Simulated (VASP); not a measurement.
# AlRh in VASP: relaxation of the atoms with PBEsol+D3(BJ)

Aim: the relaxation of the atoms of AlRh with PBEsol+D3(BJ).

Program: VASP 6.6.1. These are calculated values, not measurements. Logs are shortened: lines on timing, memory, paths and dates and some standing lists are left out, and cuts for length are marked.

## Step 1: Starting point

The cell holds a slab with vacuum, 12 atoms: a = 2.943 Å, b = 4.162 Å, c = 24.405 Å, α = 90.00°, β = 90.00°, γ = 90.00°.

The cell was built by a generator and needn't be a form met in nature.

## Step 2: Relaxation of the atoms, PBEsol+D3(BJ)

INCAR reads:

```
ALGO = Normal
DIPOL = 0.5 0.5 0.500
EDIFF = 1E-6
EDIFFG = -0.01
ENCUT = 520
GGA = PS
IBRION = 2
IDIPOL = 3
ISIF = 2
ISMEAR = 1
IVDW = 12
KPAR = 4
LASPH = T
LCHARG = F
LDIPOL = T
LREAL = F
LWAVE = F
NELM = 120
NSW = 90
PREC = Accurate
SIGMA = 0.1
```

KPOINTS reads:

```
k-points
0
Gamma
  13 9 1
```

POSCAR reads:

```
AlRh
1.0
    2.9429600000      0.0000000000      0.0000000000
    0.0000000000      4.1619739000      0.0000000000
    0.0000000000      0.0000000000     24.4049543900
Rh Al
6 6
Direct
    0.0000000000      0.0000000000      0.2868270100
    0.0000000000      0.5000000000      0.3720945700
    0.0000000000      0.0000000000      0.4573662200
    0.0000000000      0.5000000000      0.5426337800
    0.0000000000      0.0000000000      0.6279013500
    0.0000000000      0.5000000000      0.7131729900
    0.5000000000      0.5000000000      0.2868270100
    0.5000000000      0.0000000000      0.3720945700
    0.5000000000      0.5000000000      0.4573662200
    0.5000000000      0.0000000000      0.5426337800
    0.5000000000      0.5000000000      0.6279013500
    0.5000000000      0.0000000000      0.7131729900
```

Potentials or basis: VASP PAW PBE potentials, release 64 (Rh_pv, Al).

Started as:

```
$ cat potpaw_PBE.64/Rh_pv/POTCAR potpaw_PBE.64/Al/POTCAR > POTCAR
$ mpirun -np 4 vasp_std > vasp.out
```

OUTCAR:

```text
EDIFF = 1E-6
   EDIFFG = -0.01
   ENCUT = 520
   GGA = PS
   IBRION = 2
   ISIF = 2
   ISMEAR = 1
   IVDW = 12
   LASPH = T
   LREAL = F
   NELM = 120
   NSW = 90
   PREC = Accurate
 IVDW          = 12

 ion  position               nearest neighbor table
   1  0.000  0.000  0.287-   8 2.55   8 2.55   7 2.55   7 2.55   7 2.55   7 2.55   2 2.94   2 2.94

   2  0.000  0.500  0.372-   7 2.55   7 2.55   8 2.55   8 2.55   8 2.55   8 2.55   9 2.55   9 2.55
                             1 2.94   1 2.94   3 2.94   3 2.94
   3  0.000  0.000  0.457-  10 2.55  10 2.55   9 2.55   9 2.55   9 2.55   9 2.55   8 2.55   8 2.55
                             4 2.94   4 2.94   2 2.94   2 2.94
   4  0.000  0.500  0.543-   9 2.55   9 2.55  11 2.55  11 2.55  10 2.55  10 2.55  10 2.55  10 2.55
                             3 2.94   3 2.94   5 2.94   5 2.94
   5  0.000  0.000  0.628-  10 2.55  10 2.55  11 2.55  11 2.55  11 2.55  11 2.55  12 2.55  12 2.55
                             4 2.94   4 2.94   6 2.94   6 2.94
   6  0.000  0.500  0.713-  12 2.55  12 2.55  12 2.55  12 2.55  11 2.55  11 2.55   5 2.94   5 2.94

   7  0.500  0.500  0.287-   2 2.55   2 2.55   1 2.55   1 2.55   1 2.55   1 2.55   8 2.94   8 2.94

   8  0.500  0.000  0.372-   1 2.55   1 2.55   2 2.55   2 2.55   2 2.55   2 2.55   3 2.55   3 2.55
                             7 2.94   7 2.94   9 2.94   9 2.94
   9  0.500  0.500  0.457-   4 2.55   4 2.55   3 2.55   3 2.55   3 2.55   3 2.55   2 2.55   2 2.55
                            10 2.94  10 2.94   8 2.94   8 2.94
  10  0.500  0.000  0.543-   3 2.55   3 2.55   5 2.55   5 2.55   4 2.55   4 2.55   4 2.55   4 2.55
                             9 2.94   9 2.94  11 2.94  11 2.94
  11  0.500  0.500  0.628-   4 2.55   4 2.55   5 2.55   5 2.55   5 2.55   5 2.55   6 2.55   6 2.55
                            10 2.94  10 2.94  12 2.94  12 2.94
  12  0.500  0.000  0.713-   6 2.55   6 2.55   6 2.55   6 2.55   5 2.55   5 2.55  11 2.94  11 2.94

  LATTYP: Found a simple orthorhombic cell.
 ALAT       =     2.9429600000
 B/A-ratio  =     1.4142135469
 C/A-ratio  =     8.2926558261

  Lattice vectors:

 A1 = (   2.9429600000,   0.0000000000,   0.0000000000)
 A2 = (   0.0000000000,   4.1619739000,   0.0000000000)
 A3 = (   0.0000000000,   0.0000000000,  24.4049543900)

Analysis of symmetry for initial positions (statically):
=====================================================================
 Subroutine PRICEL returns:
 Original cell was already a primitive cell.

 Routine SETGRP: Setting up the symmetry group for a
 simple orthorhombic supercell.

 Subroutine GETGRP returns: Found  8 space group operations
 (whereof  4 operations were pure point group operations)
 out of a pool of  8 trial point group operations.

The static configuration has the point symmetry C_2v.
 The point group associated with its full space group is D_2h.

Analysis of symmetry for dynamics (positions and initial velocities):
=====================================================================
 Subroutine PRICEL returns:
 Original cell was already a primitive cell.

 Routine SETGRP: Setting up the symmetry group for a
 simple orthorhombic supercell.

 Subroutine GETGRP returns: Found  8 space group operations
 (whereof  4 operations were pure point group operations)
 out of a pool of  8 trial point group operations.

The dynamic configuration has the point symmetry C_2v.
 The point group associated with its full space group is D_2h.

 Subroutine INISYM returns: Found  8 space group operations
 (whereof  4 operations are pure point group operations),
 and found     1 'primitive' translations

----------------------------------------------------------------------------------------

                                     Primitive cell

  volume of cell :     298.9246

  direct lattice vectors                    reciprocal lattice vectors
     2.942960000  0.000000000  0.000000000     0.339793949  0.000000000  0.000000000
     0.000000000  4.161973900  0.000000000     0.000000000  0.240270608  0.000000000
     0.000000000  0.000000000 24.404954390     0.000000000  0.000000000  0.040975287

  length of vectors
     2.942960000  4.161973900 24.404954390     0.339793949  0.240270608  0.040975287

  position of ions in fractional coordinates (direct lattice)
     0.000000000  0.000000000  0.286827010
     0.000000000  0.500000000  0.372094570
     0.000000000  0.000000000  0.457366220
     0.000000000  0.500000000  0.542633780
     0.000000000  0.000000000  0.627901350
     0.000000000  0.500000000  0.713172990
     0.500000000  0.500000000  0.286827010
     0.500000000  0.000000000  0.372094570
     0.500000000  0.500000000  0.457366220
     0.500000000  0.000000000  0.542633780
     0.500000000  0.500000000  0.627901350
     0.500000000  0.000000000  0.713172990

  ion indices of the primitive-cell ions
   primitive index   ion index
                 1           1
                 2           2
                 3           3
                 4           4
                 5           5
                 6           6
                 7           7
                 8           8
                 9           9
                10          10
                11          11
                12          12

----------------------------------------------------------------------------------------

 KPOINTS: k-points

Automatic generation of k-mesh.
 Grid dimensions read from file:
 generate k-points for:   13    9    1

 Generating k-lattice:

  Cartesian coordinates                     Fractional coordinates (reciprocal lattice)
     0.026137996  0.000000000  0.000000000     0.076923077  0.000000000  0.000000000
     0.000000000  0.026696734  0.000000000     0.000000000  0.111111111  0.000000000
     0.000000000  0.000000000  0.040975287     0.000000000  0.000000000  1.000000000

  Length of vectors
     0.026137996  0.026696734  0.040975287

  Shift w.r.t. Gamma in fractional coordinates (k-lattice)
     0.000000000  0.000000000  0.000000000

 Subroutine IBZKPT returns following result:
 ===========================================

 Found     35 irreducible k-points:

 Following reciprocal coordinates:
            Coordinates               Weight
  0.000000  0.000000  0.000000      1.000000
  0.076923  0.000000  0.000000      2.000000
  0.153846  0.000000  0.000000      2.000000
  0.230769  0.000000  0.000000      2.000000
  0.307692  0.000000  0.000000      2.000000
  0.384615  0.000000  0.000000      2.000000
[... 16 lines left out ...]
  0.076923  0.333333  0.000000      4.000000
  0.153846  0.333333  0.000000      4.000000
 [... further k-points ...]
   k-points           NKPTS =     35   k-points in BZ     NKDIM =     35   number of bands    NBANDS=     64
   number of dos      NEDOS =    301   number of ions     NIONS =     12
   total plane-waves  NPLWV = 147456
   dimension x,y,z NGX =    24 NGY =   32 NGZ =  192
   dimension x,y,z NGXF=    48 NGYF=   64 NGZF=  384
   ions per type =               6   6
   NGX,Y,Z   is equivalent  to a cutoff of  13.56, 12.78, 13.08 a.u.
   NGXF,Y,Z  is equivalent  to a cutoff of  27.11, 25.56, 26.16 a.u.
 SYSTEM =  unknown system
   PREC   = accura    normal or accurate (medium, high low for compatibility)
   ISTART =      0    job   : 0-new  1-cont  2-samecut
   ICHARG =      2    charge: 1-file 2-atom 10-const
   ISPIN  =      1    spin polarized calculation?
   LNONCOLLINEAR =      F non collinear calculations
   LSORBIT =      F    spin-orbit coupling
   LASPH  =      T    aspherical Exc in radial PAW
   ENCUT  =  520.0 eV  38.22 Ry    6.18 a.u.   5.47  7.74 45.38*2*pi/ulx,y,z
   NELM   =    120;   NELMIN=  2; NELMDL= -5     # of ELM steps
   EDIFF  = 0.1E-05   stopping-criterion for ELM
   LREAL  =      F    real-space projection
   EDIFFG = -.1E-01   stopping-criterion for IOM
   NSW    =     90    number of steps for IOM
   IBRION =      2    ionic relax: 0-MD 1-quasi-New 2-CG
   NFREE  =      1    steps in history (QN), initial steepest desc. (CG)
   ISIF   =      2    stress and relaxation
   ISYM   =      2    0-nonsym 1-usesym 2-fastsym
   POTIM  = 0.5000    time-step for ionic-motion
   TEBEG  =    0.0;   TEEND  =   0.0 temperature during run
   PSTRESS=    0.0 pullay stress
   NELECT =     108.0000    total number of electrons
   NUPDOWN=      -1.0000    fix difference up-down
   EMIN   =  10.00;   EMAX   =-10.00  energy-range for DOS
   EFERMI =   0.00;   METHOD = LEGACY
   ISMEAR =     1;   SIGMA  =   0.10  broadening in eV -4-tet -1-fermi 0-gaus
   EFERMI_NEDOS =   21; number of points for ismear=-14 and -15
   IALGO  =     38    algorithm
   IMIX   =      4    mixing-type and parameters
     AMIX     =   0.40;   BMIX     =  1.00
     AMIX_MAG =   1.60;   BMIX_MAG =  1.00
  volume/ion in A,a.u.               =      24.91       168.10
  Fermi-wavevector in a.u.,A,eV,Ry     =   1.165992  2.203405 18.497624  1.359537
  Thomas-Fermi vector in A             =   2.302511
   LORBIT       =      0    0 simple, 1 ext, 2 COOP (PROOUT), +10 PAW based schemes
   GGA     = PS    functional components
   LHFCALC =     F    Hartree Fock is set to
   AEXX    =    0.0000 exact exchange contribution
   IVDW    =    12    specifies the selected vdW correction
   LEPSILON=     F    determine dielectric tensor
   LRPA    =     F    only Hartree local field effects (RPA)
 conjugate gradient relaxation of ions
 non-spin polarized calculation
 Methfessel and Paxton  Order N= 1 SIGMA  =   0.10
  energy-cutoff  :      520.00
  volume of cell :      298.92
 maximum number of plane-waves:      8123
 NGX is ok and might be reduce to    24
   NGX = 11   NGY = 15   NGZ = 91

--------------------------------------- Ionic step        1  -------------------------------------------

 number of electron     108.0000010 magnetization

 Free energy of the ion-electron system (eV)
  ---------------------------------------------------
  ext. energy  EPLUGINS =         0.00000000
  ---------------------------------------------------
  free energy    TOTEN  =       -83.13814227 eV

  energy without entropy =      -83.13629624  energy(sigma->0) =      -83.13752693

------------------------ aborting loop because EDIFF is reached ----------------------------------------

 Edisp (eV)   -4.93841

 E8    (eV) :    -3.3828
[... 93 lines left out ...]
 number of electron     107.9999999 magnetization

------------------------ aborting loop because EDIFF is reached ----------------------------------------

 vacuum level on the upper side and lower side of the slab       (xc-potential included)         0.001        -0.016

 Edisp (eV)   -4.94319

 E8    (eV) :    -3.3861

  FORCE on cell =-STRESS in cart. coord.  units (eV):
  Direction    XX          YY          ZZ          XY          YZ          ZX
  --------------------------------------------------------------------------------------
  -------------------------------------------------------------------------------------
  Total      -5.62740    -3.67558     1.34005     0.00000     0.00000     0.00000
  in kB     -30.16177   -19.70036     7.18241     0.00000     0.00000     0.00000
  external pressure =      -14.23 kB  Pullay stress =        0.00 kB
[... 27 lines left out ...]
  FREE ENERGIE OF THE ION-ELECTRON SYSTEM (eV)
  ---------------------------------------------------
  free  energy   TOTEN  =       -88.2537746724 eV

  energy  without entropy=      -88.2572816293  energy(sigma->0) =      -88.25494366

[... ionic steps 4 to 11 ...]

--------------------------------------- Ionic step       12  -------------------------------------------

 number of electron     108.0000000 magnetization

------------------------ aborting loop because EDIFF is reached ----------------------------------------
[... 95 lines left out ...]
--------------------------------------- Ionic step       14  -------------------------------------------

 number of electron     108.0000001 magnetization

 dipolmoment           0.000000      0.000000      0.001169 electrons x Angstroem

 Free energy of the ion-electron system (eV)
  ---------------------------------------------------
  ext. energy  EPLUGINS =         0.00000000
  ---------------------------------------------------
  free energy    TOTEN  =       -83.34726498 eV

  energy without entropy =      -83.35044598  energy(sigma->0) =      -83.34832531

 E-fermi :   3.5799     XC(G=0):  -7.4873

 val. band max:        3.5584162214   @ k =   0.3846   0.1111   0.0000
 cond. band min:       3.6017981365   @ k =   0.2308   0.0000   0.0000
 fundamental gap:      0.0433819151
 Fermi energy:         3.5798534313

 k-point     1 :       0.0000    0.0000    0.0000
  band No.  band energies     occupation
      1     -43.0428      2.00000
      2     -43.0241      2.00000
      3     -42.9683      2.00000
      4     -42.9508      2.00000
      5     -42.9093      2.00000
      6     -42.8945      2.00000
[... 1597 lines left out ...]
     63       8.7581      0.00000
     64       8.9633      0.00000

 [... further k-points ...]

------------------------ aborting loop because EDIFF is reached ----------------------------------------

 vacuum level on the upper side and lower side of the slab       (xc-potential included)        -0.219        -0.235

 Edisp (eV)   -4.93055

 E8    (eV) :    -3.3772

  FORCE on cell =-STRESS in cart. coord.  units (eV):
  Direction    XX          YY          ZZ          XY          YZ          ZX
  --------------------------------------------------------------------------------------
  -------------------------------------------------------------------------------------
  Total      -6.40711    -4.56896    -0.13541     0.00000     0.00000     0.00000
  in kB     -34.34086   -24.48874    -0.72576     0.00000     0.00000     0.00000
  external pressure =      -19.85 kB  Pullay stress =        0.00 kB
[... 27 lines left out ...]
  FREE ENERGIE OF THE ION-ELECTRON SYSTEM (eV)
  ---------------------------------------------------
  free  energy   TOTEN  =       -88.2778133225 eV

  energy  without entropy=      -88.2809943215  energy(sigma->0) =      -88.27887366

 reached required accuracy - stopping structural energy minimisation

 vacuum level on the upper side and lower side of the slab         8.355         8.338
```

It took 15 min on 4 MPI ranks of Intel Xeon 6975P-C (Granite Rapids), shared host; peak memory 0.74 GiB.

What came out:

```yaml
Free_energy: -88.2778 eV
Energy_gained_by_relaxing: 16.8 meV/atom
Ionic_steps: 14
Largest_force_after_relaxing: 0.004 eV/Å
Band_gap_on_the_k_mesh: none (metal or under the smearing width)
Dispersion_energy_per_atom: -0.411 eV
```

Forces on the atoms (eV/Å):
```
Rh   0.000  0.000  0.001
Rh   0.000  0.000  0.002
Rh   0.000  0.000  0.002
Rh   0.000  0.000 -0.002
Rh   0.000  0.000 -0.002
Rh   0.000  0.000 -0.001
Al   0.000  0.000 -0.003
Al   0.000  0.000 -0.001
Al   0.000  0.000  0.004
Al   0.000  0.000 -0.004
Al   0.000  0.000  0.001
Al   0.000  0.000  0.003
```

The path:
```csv
step,energy change (eV),largest force (eV/Å),pressure (GPa)
1,0.0000,0.8771,-1.62
2,-0.1525,0.4735,-1.55
3,-0.1772,0.2894,-1.42
4,-0.1920,0.1750,-1.57
5,-0.1977,0.0915,-1.71
6,-0.1996,0.0752,-1.74
7,-0.1998,0.0813,-1.76
8,-0.2007,0.0264,-1.82
9,-0.2008,0.0236,-1.83
10,-0.2010,0.0212,-1.86
11,-0.2010,0.0346,-1.92
12,-0.2012,0.0201,-1.95
13,-0.2012,0.0149,-1.98
14,-0.2013,0.0039,-1.99
```

Final structure:
```
CELL_PARAMETERS angstrom
2.94296 0.00000 0.00000
0.00000 4.16197 0.00000
0.00000 0.00000 24.40495
ATOMIC_POSITIONS crystal
Rh 0.00000 0.00000 0.28954
Rh 0.00000 0.50000 0.37335
Rh 0.00000 0.00000 0.45753
Rh 0.00000 0.50000 0.54247
Rh 0.00000 0.00000 0.62665
Rh 0.00000 0.50000 0.71046
Al 0.50000 0.50000 0.28173
Al 0.50000 0.00000 0.37076
Al 0.50000 0.50000 0.45708
Al 0.50000 0.00000 0.54292
Al 0.50000 0.50000 0.62924
Al 0.50000 0.00000 0.71827
```

Caveat: the PAW data sets were made with another functional, which shifts forces and pressure a little.
